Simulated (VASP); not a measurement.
# NiPdF6 (a cell with a defect) in VASP: single point with PBE+U

Aim: the single point of NiPdF6 (a cell with a defect) with PBE+U.

All numbers are computed with VASP 6.6.1; they aren't measurements. Logs are shortened: lines on timing, memory, paths and dates and some standing lists are left out, and cuts for length are marked.

## Step 1: Starting point

The cell holds a defect, 8 atoms: a = 4.920 Å, b = 4.655 Å, c = 5.370 Å, α = 67.16°, β = 117.45°, γ = 115.21°.

The cell was built by a generator and needn't be a form met in nature.

## Step 2: Single point, PBE+U

Contents of INCAR:

```
PREC = Accurate
ENCUT = 520
EDIFF = 1E-6
ISMEAR = -1
SIGMA = 0.0195
LREAL = F
LASPH = T
NELM = 150
ALGO = Normal
ISIF = 2
LWAVE = F
LCHARG = F
LMAXMIX = 4
LDAU = T
LDAUTYPE = 2
LDAUL = 2 -1 2
LDAUU = 2.12 0 2.09
LDAUJ = 0 0 0
LDAUPRINT = 1
GGA = PE
NBANDS = 41
```

Contents of KPOINTS:

```
Automatic mesh
0
Gamma
  4 5 4
```

Contents of POSCAR:

```
NiPdF6
1.0
    4.9110770000      0.2751830000     -0.0894510000
   -2.2172230000      4.0922470000     -0.0845650000
   -2.4588380000      1.1342680000      4.6372220000
Ni F Pd
1 6 1
Direct
    0.5012690000      0.5008600000      0.5073860000
    0.2446760000      0.1245690000      0.7444320000
    0.8903310000      0.3689110000      0.7714610000
    0.6286300000      0.7573850000      0.7489210000
    0.7381820000      0.8627540000      0.2533210000
    0.1248030000      0.6357920000      0.2490050000
    0.3751200000      0.2438800000      0.2545430000
    0.0125320000      0.0092780000      0.9939300000
```

Potentials or basis: VASP PAW PBE potentials, release 64 (Ni, F, Pd).

The run is started by

```
$ cat potpaw_PBE.64/Ni/POTCAR potpaw_PBE.64/F/POTCAR potpaw_PBE.64/Pd/POTCAR > POTCAR
$ mpirun -np 1 vasp_std > vasp.out
```

OUTCAR:

```text
PREC = Accurate
   ENCUT = 520
   EDIFF = 1E-6
   ISMEAR = -1
   LREAL = F
   LASPH = T
   NELM = 150
   ISIF = 2
   GGA = PE

 ion  position               nearest neighbor table
   1  0.501  0.501  0.507-   4 1.82   7 1.87   6 1.92   3 1.97   5 2.02   2 2.04
   2  0.245  0.125  0.744-   8 1.93   1 2.04
   3  0.890  0.369  0.771-   8 1.80   1 1.97
   4  0.629  0.757  0.749-   1 1.82   8 1.92
   5  0.738  0.863  0.253-   1 2.02   8 2.11
   6  0.125  0.636  0.249-   8 1.86   1 1.92
   7  0.375  0.244  0.255-   1 1.87   8 1.89
   8  0.013  0.009  0.994-   3 1.80   6 1.86   7 1.89   4 1.92   2 1.93   5 2.11

  LATTYP: Found a triclinic cell.
 ALAT       =     8.0859546340
 B/A-ratio  =     0.5756987615
 C/A-ratio  =     0.6623313360
 COS(alpha) =     0.0021628554
 COS(beta)  =     0.2789080720
 COS(gamma) =     0.8348668177

  Lattice vectors:

 A1 = (  -7.1283000000,   3.8170640000,   0.0048860000)
 A2 = (  -2.2172230000,   4.0922470000,  -0.0845650000)
 A3 = (  -2.4522390000,  -1.4094510000,  -4.5477710000)

Analysis of symmetry for initial positions (statically):
=====================================================================
 Subroutine PRICEL returns:
 Original cell was already a primitive cell.

 Routine SETGRP: Setting up the symmetry group for a
 triclinic supercell.

 Subroutine GETGRP returns: Found  1 space group operations
 (whereof  1 operations were pure point group operations)
 out of a pool of  2 trial point group operations.

The static configuration has the point symmetry C_1 .

Analysis of symmetry for dynamics (positions and initial velocities):
=====================================================================
 Subroutine PRICEL returns:
 Original cell was already a primitive cell.

 Routine SETGRP: Setting up the symmetry group for a
 triclinic supercell.

 Subroutine GETGRP returns: Found  1 space group operations
 (whereof  1 operations were pure point group operations)
 out of a pool of  2 trial point group operations.

The dynamic configuration has the point symmetry C_1 .

 Subroutine INISYM returns: Found  1 space group operations
 (whereof  1 operations are pure point group operations),
 and found     1 'primitive' translations

----------------------------------------------------------------------------------------

                                     Primitive cell

  volume of cell :      95.8784

  direct lattice vectors                    reciprocal lattice vectors
     4.911077000  0.275183000 -0.089451000     0.198924713  0.109406187  0.078716892
    -2.217223000  4.092247000 -0.084565000    -0.014367642  0.235233545 -0.065156593
    -2.458838000  1.134268000  4.637222000     0.003575204  0.006400172  0.215976578

  length of vectors
     4.919593933  4.655074068  5.369941907     0.240285464  0.244513049  0.216100963

  position of ions in fractional coordinates (direct lattice)
     0.501269000  0.500860000  0.507386000
     0.244676000  0.124569000  0.744432000
     0.890331000  0.368911000  0.771461000
     0.628630000  0.757385000  0.748921000
     0.738182000  0.862754000  0.253321000
     0.124803000  0.635792000  0.249005000
     0.375120000  0.243880000  0.254543000
     0.012532000  0.009278000  0.993930000

  ion indices of the primitive-cell ions
   primitive index   ion index
                 1           1
                 2           2
                 3           3
                 4           4
                 5           5
                 6           6
                 7           7
                 8           8

----------------------------------------------------------------------------------------

 KPOINTS: Automatic mesh

Automatic generation of k-mesh.
 Grid dimensions read from file:
 generate k-points for:    4    5    4

 Generating k-lattice:

  Cartesian coordinates                     Fractional coordinates (reciprocal lattice)
     0.049731178  0.027351547  0.019679223     0.250000000  0.000000000  0.000000000
[... 68 lines left out ...]
   TEBEG  =    0.0;   TEEND  =   0.0 temperature during run
   PSTRESS=    0.0 pullay stress
   NELECT =      62.0000    total number of electrons
   NUPDOWN=      -1.0000    fix difference up-down
   EMIN   =  10.00;   EMAX   =-10.00  energy-range for DOS
   EFERMI =   0.00;   METHOD = LEGACY
   ISMEAR =    -1;   SIGMA  =   0.02  broadening in eV -4-tet -1-fermi 0-gaus
   EFERMI_NEDOS =   21; number of points for ismear=-14 and -15
   IALGO  =     38    algorithm
   IMIX   =      4    mixing-type and parameters
     AMIX     =   0.40;   BMIX     =  1.00
     AMIX_MAG =   1.60;   BMIX_MAG =  1.00
  volume/ion in A,a.u.               =      11.98        80.88
  Fermi-wavevector in a.u.,A,eV,Ry     =   1.415680  2.675248 27.268125  2.004151
  Thomas-Fermi vector in A             =   2.537094
   LORBIT       =      0    0 simple, 1 ext, 2 COOP (PROOUT), +10 PAW based schemes
 LDA+U is selected, type is set to LDAUTYPE =  2
   angular momentum for each species LDAUL =     2   -1    2
   U (eV)           for each species LDAUU =   2.1  0.0  2.1
   J (eV)           for each species LDAUJ =   0.0  0.0  0.0
   GGA     = PE    functional components
   LHFCALC =     F    Hartree Fock is set to
   AEXX    =    0.0000 exact exchange contribution
   IVDW    =     0    specifies the selected vdW correction
   LEPSILON=     F    determine dielectric tensor
   LRPA    =     F    only Hartree local field effects (RPA)
 non-spin polarized calculation
  energy-cutoff  :      520.00
  volume of cell :       95.88
 maximum number of plane-waves:      2598
 NGX is ok and might be reduce to    40
   NGX = 19   NGY = 17   NGZ = 19

atom =   1  type =  1  l = 2

 onsite density matrix

spin component  1

  0.8764  0.1497  0.0051  0.0369 -0.0181
  0.1497  0.6794 -0.0001  0.0537  0.1165
  0.0051 -0.0001  0.9799 -0.0055 -0.0002
  0.0369  0.0537 -0.0055  0.7408 -0.1644
 -0.0181  0.1165 -0.0002 -0.1644  0.8358

spin component  2

  0.8764  0.1497  0.0051  0.0369 -0.0181
  0.1497  0.6794 -0.0001  0.0537  0.1165
  0.0051 -0.0001  0.9799 -0.0055 -0.0002
  0.0369  0.0537 -0.0055  0.7408 -0.1644
 -0.0181  0.1165 -0.0002 -0.1644  0.8358

 occupancies and eigenvectors

  o =  0.5061  v =  0.2585 -0.6942  0.0026  0.4606  0.4890  0.0000  0.0000  0.0000  0.0000  0.0000      0.0000  0.0000  0.0000  0.0000  0.0000  0.0000  0.0000  0.0000  0.0000  0.0000
  o =  0.5061  v =  0.0000  0.0000  0.0000  0.0000  0.0000  0.2585 -0.6942  0.0026  0.4606  0.4890      0.0000  0.0000  0.0000  0.0000  0.0000  0.0000  0.0000  0.0000  0.0000  0.0000
  o =  0.6808  v = -0.4700  0.4833  0.0208  0.6754  0.2983  0.0000  0.0000  0.0000  0.0000  0.0000      0.0000  0.0000  0.0000  0.0000  0.0000  0.0000  0.0000  0.0000  0.0000  0.0000
  o =  0.6808  v =  0.0000  0.0000  0.0000  0.0000  0.0000 -0.4700  0.4833  0.0208  0.6754  0.2983      0.0000  0.0000  0.0000  0.0000  0.0000  0.0000  0.0000  0.0000  0.0000  0.0000
  o =  0.9706  v =  0.7354  0.4982 -0.3611  0.0423  0.2807  0.0000  0.0000  0.0000  0.0000  0.0000      0.0000  0.0000  0.0000  0.0000  0.0000  0.0000  0.0000  0.0000  0.0000  0.0000
  o =  0.9706  v =  0.0000  0.0000  0.0000  0.0000  0.0000  0.7354  0.4982 -0.3611  0.0423  0.2807      0.0000  0.0000  0.0000  0.0000  0.0000  0.0000  0.0000  0.0000  0.0000  0.0000
  o =  0.9732  v =  0.0000  0.0000  0.0000  0.0000  0.0000  0.3442 -0.0106  0.1866  0.5628 -0.7280      0.0000  0.0000  0.0000  0.0000  0.0000  0.0000  0.0000  0.0000  0.0000  0.0000
  o =  0.9732  v =  0.3442 -0.0106  0.1866  0.5628 -0.7280  0.0000  0.0000  0.0000  0.0000  0.0000      0.0000  0.0000  0.0000  0.0000  0.0000  0.0000  0.0000  0.0000  0.0000  0.0000
  o =  0.9818  v =  0.2304  0.1901  0.9134 -0.1149  0.2514  0.0000  0.0000  0.0000  0.0000  0.0000      0.0000  0.0000  0.0000  0.0000  0.0000  0.0000  0.0000  0.0000  0.0000  0.0000
  o =  0.9818  v =  0.0000  0.0000  0.0000  0.0000  0.0000  0.2304  0.1901  0.9134 -0.1149  0.2514      0.0000  0.0000  0.0000  0.0000  0.0000  0.0000  0.0000  0.0000  0.0000  0.0000

atom =   8  type =  3  l = 2

 onsite density matrix

spin component  1

  0.8679 -0.1627  0.0090  0.0702 -0.0052
 -0.1627  0.7224  0.0042  0.0025  0.0610
  0.0090  0.0042  0.9987  0.0007  0.0022
  0.0702  0.0025  0.0007  0.7439  0.1427
 -0.0052  0.0610  0.0022  0.1427  0.8922

spin component  2

  0.8679 -0.1627  0.0090  0.0702 -0.0052
 -0.1627  0.7224  0.0042  0.0025  0.0610
  0.0090  0.0042  0.9987  0.0007  0.0022
  0.0702  0.0025  0.0007  0.7439  0.1427
 -0.0052  0.0610  0.0022  0.1427  0.8922

 occupancies and eigenvectors

  o =  0.6043  v = -0.5568 -0.7838  0.0203  0.2735  0.0203  0.0000  0.0000  0.0000  0.0000  0.0000      0.0000  0.0000  0.0000  0.0000  0.0000  0.0000  0.0000  0.0000  0.0000  0.0000
  o =  0.6043  v =  0.0000  0.0000  0.0000  0.0000  0.0000 -0.5568 -0.7838  0.0203  0.2735  0.0203      0.0000  0.0000  0.0000  0.0000  0.0000  0.0000  0.0000  0.0000  0.0000  0.0000
  o =  0.6450  v =  0.0463 -0.2956  0.0007 -0.7925  0.5315  0.0000  0.0000  0.0000  0.0000  0.0000      0.0000  0.0000  0.0000  0.0000  0.0000  0.0000  0.0000  0.0000  0.0000  0.0000
  o =  0.6450  v =  0.0000  0.0000  0.0000  0.0000  0.0000  0.0463 -0.2956  0.0007 -0.7925  0.5315      0.0000  0.0000  0.0000  0.0000  0.0000  0.0000  0.0000  0.0000  0.0000  0.0000
  o =  0.9839  v =  0.6743 -0.3400 -0.3825  0.4009  0.3503  0.0000  0.0000  0.0000  0.0000  0.0000      0.0000  0.0000  0.0000  0.0000  0.0000  0.0000  0.0000  0.0000  0.0000  0.0000
  o =  0.9839  v =  0.0000  0.0000  0.0000  0.0000  0.0000  0.6743 -0.3400 -0.3825  0.4009  0.3503      0.0000  0.0000  0.0000  0.0000  0.0000  0.0000  0.0000  0.0000  0.0000  0.0000
  o =  0.9904  v =  0.0000  0.0000  0.0000  0.0000  0.0000 -0.3890  0.4109 -0.0127  0.3305  0.7553      0.0000  0.0000  0.0000  0.0000  0.0000  0.0000  0.0000  0.0000  0.0000  0.0000
  o =  0.9904  v = -0.3890  0.4109 -0.0127  0.3305  0.7553  0.0000  0.0000  0.0000  0.0000  0.0000      0.0000  0.0000  0.0000  0.0000  0.0000  0.0000  0.0000  0.0000  0.0000  0.0000
  o =  1.0015  v =  0.2861 -0.1177  0.9237  0.1651  0.1546  0.0000  0.0000  0.0000  0.0000  0.0000      0.0000  0.0000  0.0000  0.0000  0.0000  0.0000  0.0000  0.0000  0.0000  0.0000
  o =  1.0015  v =  0.0000  0.0000  0.0000  0.0000  0.0000  0.2861 -0.1177  0.9237  0.1651  0.1546      0.0000  0.0000  0.0000  0.0000  0.0000  0.0000  0.0000  0.0000  0.0000  0.0000

 number of electron      62.0000003 magnetization

 Free energy of the ion-electron system (eV)
  ---------------------------------------------------
  ext. energy  EPLUGINS =         0.00000000
  ---------------------------------------------------
  free energy    TOTEN  =       -29.57167354 eV

  energy without entropy =      -29.56623922  energy(sigma->0) =      -29.56895638

 E-fermi :   1.0687     XC(G=0):  -9.9549

 val. band max:        1.0685401832   @ k =   0.0000   0.0000   0.2500
 cond. band min:       1.0888073411   @ k =  -0.2500   0.2000   0.5000
 fundamental gap:      0.0202671580
 Fermi energy:         1.0687273189

 k-point     1 :       0.0000    0.0000    0.0000
  band No.  band energies     occupation
      1     -22.5920      2.00000
      2     -22.0341      2.00000
      3     -21.8512      2.00000
      4     -21.6439      2.00000
      5     -21.1397      2.00000
      6     -20.3264      2.00000
[... 1045 lines left out ...]
     40      14.8882      0.00000
     41      15.6149      0.00000

 [... further k-points ...]

------------------------ aborting loop because EDIFF is reached ----------------------------------------

  FORCE on cell =-STRESS in cart. coord.  units (eV):
  Direction    XX          YY          ZZ          XY          YZ          ZX
  --------------------------------------------------------------------------------------
  -------------------------------------------------------------------------------------
  Total        3.5968795      8.0315457      4.4076533     -3.6448167     -0.0745616      4.1399377
  in kB       60.1057241    134.2112975     73.6541751    -60.9067783     -1.2459625     69.1805082
  external PRESSURE =      89.3237322 kB  Pullay stress =       0.0000000 kB

 VOLUME and BASIS-vectors are now :
 -----------------------------------------------------------------------------
  energy-cutoff  :      520.00
  volume of cell :       95.88
      direct lattice vectors                 reciprocal lattice vectors
     4.911077000  0.275183000 -0.089451000     0.198924713  0.109406187  0.078716892
    -2.217223000  4.092247000 -0.084565000    -0.014367642  0.235233545 -0.065156593
    -2.458838000  1.134268000  4.637222000     0.003575204  0.006400172  0.215976578

 POSITION                                       TOTAL-FORCE (eV/Angst)
 -----------------------------------------------------------------------------------
      0.10367      2.76310      2.26567         0.418150     -0.252108     -0.621070
     -0.90501      1.42148      3.41968         1.019205      0.422868     -0.663023
      1.65763      2.62972      3.46660        -1.811212      2.344094     -2.331480
     -0.43352      4.12187      3.35263        -0.644008     -0.483661     -0.418265
      1.08948      4.02107      1.03572         0.291629      0.040702     -0.126069
     -1.40904      2.91860      1.08976         1.006635     -1.386048      1.227359
      0.67563      1.38996      1.12619         0.765767      1.191015      0.977801
     -2.40294      1.16880      4.60717        -1.046164     -1.876861      1.954747
 -----------------------------------------------------------------------------------
    total drift:                                0.000772     -0.000101      0.000099

  FREE ENERGIE OF THE ION-ELECTRON SYSTEM (eV)
  ---------------------------------------------------
  free  energy   TOTEN  =       -29.5716735445 eV

  energy  without entropy=      -29.5662392184  energy(sigma->0) =      -29.56895638
```

Run time: 2.7 min. Hardware: 1 thread of Intel Xeon Platinum 8559C (Emerald Rapids), shared host; peak memory 0.31 GiB.

Results:

* Free energy: -29.5717 eV
* Pressure: 8.9 GPa
* Largest force: 3.770 eV/Å
* Band gap on the k mesh: none (metal or under the smearing width)

Forces in eV/Å, atoms in the order of the input:
```
Ni   0.418 -0.252 -0.621
F    1.019  0.423 -0.663
F   -1.811  2.344 -2.331
F   -0.644 -0.484 -0.418
F    0.292  0.041 -0.126
F    1.007 -1.386  1.227
F    0.766  1.191  0.978
Pd  -1.046 -1.877  1.955
```

Stress tensor (GPa, compression positive):
```
 6.01 -6.09  6.92
-6.09 13.42 -0.12
 6.92 -0.12  7.37
```

Levels at points of the mesh, in eV from the Fermi level:
| k point | band 29 | band 30 | band 31 | band 32 | band 33 | band 34 |
| --- | --- | --- | --- | --- | --- | --- |
| (0.00, 0.00, 0.00) | -1.52 | -1.11 | -0.38 | -0.14 | 1.81 | 2.52 |
| (0.50, 0.00, 0.00) | -1.42 | -1.39 | 0.18 | 0.44 | 0.91 | 1.67 |
| (0.00, 0.00, 0.50) | -1.41 | -1.34 | 0.18 | 0.39 | 0.87 | 1.64 |
| (0.50, 0.00, 0.50) | -1.17 | -1.09 | -0.29 | -0.02 | 0.89 | 2.54 |

Eigenvalues of the final occupation matrices:
```tsv
site	spin	trace	eigenvalues
site 1 d	1	4.11	0.51 0.68 0.97 0.97 0.98
site 1 d	2	4.11	0.51 0.68 0.97 0.97 0.98
site 8 d	1	4.23	0.60 0.65 0.98 0.99 1.00
site 8 d	2	4.23	0.60 0.65 0.98 0.99 1.00
```

Caveat: the k mesh is coarse (spacing up to 0.38 Å⁻¹), so the values aren't converged; the run has no spin polarisation; U without spin polarisation on a metal has little footing.
